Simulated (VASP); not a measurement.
# CdHgS2 (CuAu-ordered zincblende type (invented)) (P-4m2) in VASP: a series of runs

The runs below take CdHgS2 (CuAu-ordered zincblende type (invented)) through single point, with PBEsol, r2SCAN.

Program: VASP 6.6.1. These are calculated values, not measurements. Logs are shortened: lines on timing, memory, paths and dates and some standing lists are left out, and cuts for length are marked.

## Step 1: The cell of the first run

It takes space group P-4m2 (No. 115, tetragonal). Conventional cell: a = 4.142 Å, b = 4.142 Å, c = 5.863 Å, α = 90.00°, β = 90.00°, γ = 90.00°. Cd (site symmetry -4m2) has 4 S at 2.53 Å within 3.3 Å. Hg (site symmetry -4m2) has 4 S at 2.55 Å within 3.4 Å. Within 3.3 Å of S (site symmetry 2mm) lie 2 Cd at 2.53 Å and 2 Hg at 2.55 Å.

## Step 2: Single point, PBEsol (strain zz of +0.005, then relaxed in part)

Input file INCAR:

```
SYSTEM = CdHgS2
  PREC = Accurate
  ENCUT = 520
  EDIFF = 1E-6
  ISMEAR = 0
  SIGMA = 0.01
  LREAL = .False.
  LASPH = .True.
  NELM = 100
  ALGO = Normal
  ISIF = 2
  LWAVE = .False.
  LCHARG = .False.
  GGA = PS
  NBANDS = 26
```

Input file KPOINTS:

```
regular mesh
0
Gamma
  8 8 6
  0 0 0
```

Input file POSCAR:

```
CdHgS2
1.0
    4.1419168870      0.0000000000      0.0000000000
    0.0000000000      4.1419168870      0.0000000000
    0.0000000000      0.0000000000      5.8628827812
Cd Hg S
1 1 2
Direct
    0.0000000000      0.0000000000      0.0000000000
    0.5000000000      0.5000000000      0.5000000000
    0.0000000000      0.5000000000      0.2469278406
    0.5000000000      0.0000000000      0.7530721594
```

Potentials or basis: VASP PAW PBE potentials, release 64 (Cd, Hg, S).

On the command line:

```
> cat potpaw_PBE.64/Cd/POTCAR potpaw_PBE.64/Hg/POTCAR potpaw_PBE.64/S/POTCAR > POTCAR
> mpirun -np 1 vasp_std > vasp.out
```

OUTCAR:

```text
SYSTEM = CdHgS2
   PREC = Accurate
   ENCUT = 520
   EDIFF = 1E-6
   ISMEAR = 0
   LREAL = .False.
   LASPH = .True.
   NELM = 100
   ISIF = 2
   GGA = PS

 ion  position               nearest neighbor table
   1  0.000  0.000  0.000-   3 2.53   4 2.53   3 2.53   4 2.53
   2  0.500  0.500  0.500-   3 2.55   4 2.55   4 2.55   3 2.55
   3  0.000  0.500  0.247-   1 2.53   1 2.53   2 2.55   2 2.55
   4  0.500  0.000  0.753-   1 2.53   1 2.53   2 2.55   2 2.55

  LATTYP: Found a simple tetragonal cell.
 ALAT       =     4.1419168870
 C/A-ratio  =     1.4154998618

  Lattice vectors:

 A1 = (   4.1419168870,   0.0000000000,   0.0000000000)
 A2 = (   0.0000000000,   4.1419168870,   0.0000000000)
 A3 = (   0.0000000000,   0.0000000000,   5.8628827812)

Analysis of symmetry for initial positions (statically):
=====================================================================
 Subroutine PRICEL returns:
 Original cell was already a primitive cell.

 Routine SETGRP: Setting up the symmetry group for a
 simple tetragonal supercell.

 Subroutine GETGRP returns: Found  8 space group operations
 (whereof  8 operations were pure point group operations)
 out of a pool of 16 trial point group operations.

The static configuration has the point symmetry D_2d.

Analysis of symmetry for dynamics (positions and initial velocities):
=====================================================================
 Subroutine PRICEL returns:
 Original cell was already a primitive cell.

 Routine SETGRP: Setting up the symmetry group for a
 simple tetragonal supercell.

 Subroutine GETGRP returns: Found  8 space group operations
 (whereof  8 operations were pure point group operations)
 out of a pool of 16 trial point group operations.

The dynamic configuration has the point symmetry D_2d.

 Subroutine INISYM returns: Found  8 space group operations
 (whereof  8 operations are pure point group operations),
 and found     1 'primitive' translations

----------------------------------------------------------------------------------------

                                     Primitive cell

  volume of cell :     100.5805

  direct lattice vectors                    reciprocal lattice vectors
     4.141916887  0.000000000  0.000000000     0.241434106  0.000000000  0.000000000
     0.000000000  4.141916887  0.000000000     0.000000000  0.241434106  0.000000000
     0.000000000  0.000000000  5.862882781     0.000000000  0.000000000  0.170564556

[... 82 lines left out ...]
   LNONCOLLINEAR =      F non collinear calculations
   LSORBIT =      F    spin-orbit coupling
   LASPH  =      T    aspherical Exc in radial PAW
   ENCUT  =  520.0 eV  38.22 Ry    6.18 a.u.   7.70  7.70 10.90*2*pi/ulx,y,z
   NELM   =    100;   NELMIN=  2; NELMDL= -5     # of ELM steps
   EDIFF  = 0.1E-05   stopping-criterion for ELM
   LREAL  =      F    real-space projection
   EDIFFG = 0.1E-04   stopping-criterion for IOM
   NSW    =      0    number of steps for IOM
   IBRION =     -1    ionic relax: 0-MD 1-quasi-New 2-CG
   NFREE  =      0    steps in history (QN), initial steepest desc. (CG)
   ISIF   =      2    stress and relaxation
   ISYM   =      2    0-nonsym 1-usesym 2-fastsym
   POTIM  = 0.5000    time-step for ionic-motion
   TEBEG  =    0.0;   TEEND  =   0.0 temperature during run
   PSTRESS=    0.0 pullay stress
   NELECT =      36.0000    total number of electrons
   NUPDOWN=      -1.0000    fix difference up-down
   EMIN   =  10.00;   EMAX   =-10.00  energy-range for DOS
   EFERMI =   0.00;   METHOD = LEGACY
   ISMEAR =     0;   SIGMA  =   0.01  broadening in eV -4-tet -1-fermi 0-gaus
   EFERMI_NEDOS =   21; number of points for ismear=-14 and -15
   IALGO  =     38    algorithm
   IMIX   =      4    mixing-type and parameters
     AMIX     =   0.40;   BMIX     =  1.00
     AMIX_MAG =   1.60;   BMIX_MAG =  1.00
  volume/ion in A,a.u.               =      25.15       169.69
  Fermi-wavevector in a.u.,A,eV,Ry     =   1.162352  2.196527 18.382317  1.351062
  Thomas-Fermi vector in A             =   2.298914
   LORBIT       =      0    0 simple, 1 ext, 2 COOP (PROOUT), +10 PAW based schemes
   GGA     = PS    functional components
   LHFCALC =     F    Hartree Fock is set to
   AEXX    =    0.0000 exact exchange contribution
   IVDW    =     0    specifies the selected vdW correction
   LEPSILON=     F    determine dielectric tensor
   LRPA    =     F    only Hartree local field effects (RPA)
 non-spin polarized calculation
 Gauss-broadening in eV      SIGMA  =   0.01
  energy-cutoff  :      520.00
  volume of cell :      100.58
 maximum number of plane-waves:      2732
 NGX is ok and might be reduce to    32
   NGX = 15   NGY = 15   NGZ = 21

 number of electron      35.9999998 magnetization

 Free energy of the ion-electron system (eV)
  ---------------------------------------------------
  ext. energy  EPLUGINS =         0.00000000
  ---------------------------------------------------
  free energy    TOTEN  =       -12.07875885 eV

  energy without entropy =      -12.07875885  energy(sigma->0) =      -12.07875885

 E-fermi :   1.6285     XC(G=0):  -9.4065

 val. band max:        1.5550642731   @ k =   0.0000   0.0000   0.0000
 cond. band min:       1.7389951382   @ k =   0.0000   0.0000   0.0000
 fundamental gap:      0.1839308651
 Fermi energy:         1.6284881039

 k-point     1 :       0.0000    0.0000    0.0000
  band No.  band energies     occupation
      1     -11.2450      2.00000
      2     -10.5963      2.00000
      3      -6.2970      2.00000
      4      -6.2970      2.00000
      5      -6.1537      2.00000
      6      -6.1182      2.00000
[... 685 lines left out ...]
     25       9.3430      0.00000
     26       9.4365      0.00000

 [... further k-points ...]
[... 5 lines left out ...]
  --------------------------------------------------------------------------------------
  -------------------------------------------------------------------------------------
  Total        0.0594311      0.0594311     -0.0012774      0.0000000      0.0000000     -0.0000000
  in kB        0.9466962      0.9466962     -0.0203482      0.0000000      0.0000000     -0.0000000
  external PRESSURE =       0.6243481 kB  Pullay stress =       0.0000000 kB

 VOLUME and BASIS-vectors are now :
 -----------------------------------------------------------------------------
  energy-cutoff  :      520.00
  volume of cell :      100.58
      direct lattice vectors                 reciprocal lattice vectors
     4.141916887  0.000000000  0.000000000     0.241434106  0.000000000  0.000000000
     0.000000000  4.141916887  0.000000000     0.000000000  0.241434106  0.000000000
     0.000000000  0.000000000  5.862882781     0.000000000  0.000000000  0.170564556

 POSITION                                       TOTAL-FORCE (eV/Angst)
 -----------------------------------------------------------------------------------
      0.00000      0.00000      0.00000         0.000000     -0.000000      0.000000
      2.07096      2.07096      2.93144         0.000000      0.000000      0.000000
      0.00000      2.07096      1.44771        -0.000000     -0.000000      0.000101
      2.07096      0.00000      4.41517         0.000000     -0.000000     -0.000101
 -----------------------------------------------------------------------------------
    total drift:                                0.000000      0.000000     -0.000000

  FREE ENERGIE OF THE ION-ELECTRON SYSTEM (eV)
  ---------------------------------------------------
  free  energy   TOTEN  =       -12.0787588492 eV

  energy  without entropy=      -12.0787588492  energy(sigma->0) =      -12.07875885
```

OSZICAR:

```text
N       E                     dE             d eps       ncg     rms          rms(c)
DAV:   1     0.252482344345E+03    0.25248E+03   -0.17477E+04  3120   0.127E+03
DAV:   2     0.101865886828E+01   -0.25146E+03   -0.24125E+03  3364   0.314E+02
DAV:   3    -0.128488609443E+02   -0.13868E+02   -0.13768E+02  3778   0.742E+01
DAV:   4    -0.129950309057E+02   -0.14617E+00   -0.14603E+00  3532   0.745E+00
DAV:   5    -0.129971873081E+02   -0.21564E-02   -0.21562E-02  3676   0.914E-01    0.126E+01
DAV:   6    -0.120955816797E+02    0.90161E+00   -0.16356E+00  4232   0.159E+01    0.974E+00
DAV:   7    -0.120904452918E+02    0.51364E-02   -0.71162E-01  3300   0.477E+00    0.410E+00
DAV:   8    -0.120809394782E+02    0.95058E-02   -0.11083E-01  3618   0.347E+00    0.610E-01
DAV:   9    -0.120786890462E+02    0.22504E-02   -0.15922E-02  3588   0.161E+00    0.172E-01
DAV:  10    -0.120787314741E+02   -0.42428E-04   -0.95631E-04  3336   0.221E-01    0.961E-02
DAV:  11    -0.120787272229E+02    0.42512E-05   -0.83301E-05  3662   0.658E-02    0.696E-02
DAV:  12    -0.120787547407E+02   -0.27518E-04   -0.65815E-05  3212   0.826E-02    0.202E-02
DAV:  13    -0.120787587985E+02   -0.40578E-05   -0.15905E-05  3342   0.256E-02    0.103E-02
DAV:  14    -0.120787588492E+02   -0.50708E-07   -0.21529E-07  1870   0.294E-03
   1 F= -.12078759E+02 E0= -.12078759E+02  d E =-.113515E-27
```

stdout:

```text
POSCAR found type information on POSCAR CdHgS
 POSCAR found :  3 types and       4 ions
 scaLAPACK will be used
 -----------------------------------------------------------------------------
|                                                                             |
|                                                                             |
|     You enforced a specific xc type in the INCAR file but a different       |
|     I HOPE YOU KNOW WHAT YOU ARE DOING!                                     |
|                                                                             |
 -----------------------------------------------------------------------------

 LDA part: xc-table for (Slater+PW92), standard interpolation
 POSCAR, INCAR and KPOINTS ok, starting setup
 FFT: planning ... GRIDC
 FFT: planning ... GRID_SOFT
 FFT: planning ... GRID
 WAVECAR not read
 entering main loop
```

Wall time 2.3 min (1 thread of AMD EPYC 9R45 (Zen 5), shared host); peak memory 0.28 GiB.

What came out:

* Free energy: -12.0788 eV
* Pressure: 0.1 GPa
* Band gap on the k mesh: 0.18 eV, direct

Stress tensor (GPa, compression positive):
```
0.09 0.00 0.00
0.00 0.09 0.00
0.00 0.00 0.00
```

Levels at points of the mesh, in eV from the valence-band top:
```csv
k point,band 16,band 17,band 18,band 19,band 20,band 21
"(0.00, 0.00, 0.00)",-0.04,0.00,0.00,0.18,3.36,3.72
"(0.50, 0.00, 0.00)",-2.14,-1.01,-0.76,3.02,3.87,5.78
"(0.50, 0.50, 0.00)",-2.12,-2.12,-2.05,3.09,3.33,3.33
"(0.00, 0.00, 0.50)",-1.35,-0.95,-0.95,2.66,3.16,4.12
"(0.50, 0.00, 0.50)",-0.95,-0.81,-0.73,1.70,2.65,6.64
"(0.50, 0.50, 0.50)",-2.57,-2.39,-2.19,4.02,5.06,5.24
```

Caveat: the cell differs from its parent crystal (strain zz of +0.005, then relaxed in part); the PAW data sets were made with another functional, which shifts forces and pressure a little; spin-orbit coupling is left out, which moves the levels of the heavy elements.

## Step 3: Single point, r2SCAN

This run uses another cell than the first one, of 25.02 Å³/atom, 0.995 times its volume.

POSCAR: that of step 2 with these lines changed.

```diff
@@ -4,3 +4,3 @@
     0.0000000000      4.1419168870      0.0000000000
-    0.0000000000      0.0000000000      5.8628827812
+    0.0000000000      0.0000000000      5.8337142102
 Cd Hg S
```

Input file INCAR.step1:

```
  PREC = Accurate
  ENCUT = 520
  ISMEAR = 0
  SIGMA = 0.01
  LREAL = F
  LASPH = T
  NELM = 80
  NBANDS = 26
  GGA = PE
  ALGO = Normal
  EDIFF = 1E-4
  LWAVE = T
  LCHARG = F
```

Input file INCAR.step2:

```
  PREC = Accurate
  ENCUT = 520
  EDIFF = 1E-6
  ISMEAR = 0
  SIGMA = 0.01
  LREAL = F
  LASPH = T
  NELM = 80
  ALGO = Normal
  ISIF = 2
  LWAVE = F
  LCHARG = F
  METAGGA = R2SCAN
  LMIXTAU = T
  NBANDS = 26
  ISTART = 1
```

Input file KPOINTS:

```
Automatic mesh
0
Gamma
  8 8 6
```

Potentials or basis: VASP PAW PBE potentials, release 64 (Cd, Hg, S).

On the command line:

```
> cat potpaw_PBE.64/Cd/POTCAR potpaw_PBE.64/Hg/POTCAR potpaw_PBE.64/S/POTCAR > POTCAR
> cp INCAR.step1 INCAR
> mpirun -np 1 vasp_std > vasp.out
> cp INCAR.step2 INCAR
> mpirun -np 1 vasp_std > vasp.out
```

OUTCAR:

```text
PREC = Accurate
   ENCUT = 520
   EDIFF = 1E-6
   ISMEAR = 0
   LREAL = F
   LASPH = T
   NELM = 80
   ISIF = 2
   METAGGA = R2SCAN
   ISTART = 1

 ion  position               nearest neighbor table
   1  0.000  0.000  0.000-   3 2.52   4 2.52   3 2.52   4 2.52
   2  0.500  0.500  0.500-   3 2.54   4 2.54   4 2.54   3 2.54
   3  0.000  0.500  0.247-   1 2.52   1 2.52   2 2.54   2 2.54
   4  0.500  0.000  0.753-   1 2.52   1 2.52   2 2.54   2 2.54

  LATTYP: Found a simple tetragonal cell.
[... 896 lines left out ...]
  Direction    XX          YY          ZZ          XY          YZ          ZX
  --------------------------------------------------------------------------------------
  -------------------------------------------------------------------------------------
  Total        1.2739206      1.2739206      1.2557596      0.0000000      0.0000000      0.0000000
  in kB       20.3941237     20.3941237     20.1033843      0.0000000      0.0000000      0.0000000
  external PRESSURE =      20.2972106 kB  Pullay stress =       0.0000000 kB

 VOLUME and BASIS-vectors are now :
 -----------------------------------------------------------------------------
  energy-cutoff  :      520.00
  volume of cell :      100.08
      direct lattice vectors                 reciprocal lattice vectors
     4.141916887  0.000000000  0.000000000     0.241434106  0.000000000  0.000000000
     0.000000000  4.141916887  0.000000000     0.000000000  0.241434106  0.000000000
     0.000000000  0.000000000  5.833714210     0.000000000  0.000000000  0.171417379

 POSITION                                       TOTAL-FORCE (eV/Angst)
 -----------------------------------------------------------------------------------
      0.00000      0.00000      0.00000         0.000000      0.000000      0.000000
      2.07096      2.07096      2.91686         0.000000     -0.000000      0.000000
      0.00000      2.07096      1.44051         0.000000      0.000000     -0.015645
      2.07096      0.00000      4.39321        -0.000000      0.000000      0.015645
 -----------------------------------------------------------------------------------
    total drift:                                0.000000      0.000000     -0.000000

  FREE ENERGIE OF THE ION-ELECTRON SYSTEM (eV)
  ---------------------------------------------------
  free  energy   TOTEN  =       -87.3950158276 eV

  energy  without entropy=      -87.3950158276  energy(sigma->0) =      -87.39501583
```

It took 9 min on 1 thread of AMD EPYC 9R45 (Zen 5), shared host; peak memory 0.3 GiB.

What came out:

```yaml
Free_energy: -87.3950 eV
Pressure: 2.0 GPa
Largest_force: 0.016 eV/Å
Band_gap_on_the_k_mesh: 0.66 eV, direct
```

Forces on the atoms (eV/Å):
```
Cd   0.000  0.000  0.000
Hg   0.000  0.000  0.000
S    0.000  0.000 -0.016
S    0.000  0.000  0.016
```

Levels at points of the mesh, in eV from the valence-band top:
```tsv
k point	band 16	band 17	band 18	band 19	band 20	band 21
(0.00, 0.00, 0.00)	-0.03	0.00	0.00	0.66	3.78	4.13
(0.50, 0.00, 0.00)	-2.14	-1.06	-0.77	3.44	4.45	6.22
(0.50, 0.50, 0.00)	-2.17	-2.17	-2.08	3.45	3.77	3.77
(0.00, 0.00, 0.50)	-1.40	-0.96	-0.96	3.05	3.67	4.59
(0.50, 0.00, 0.50)	-0.97	-0.80	-0.74	2.12	3.21	7.19
(0.50, 0.50, 0.50)	-2.61	-2.43	-2.24	4.45	5.66	5.67
```

Caveat: the PAW data sets were made with another functional, which shifts forces and pressure a little; spin-orbit coupling is left out, which moves the levels of the heavy elements. r2SCAN opens gaps a little over a GGA but as a rule still falls short of measured ones.
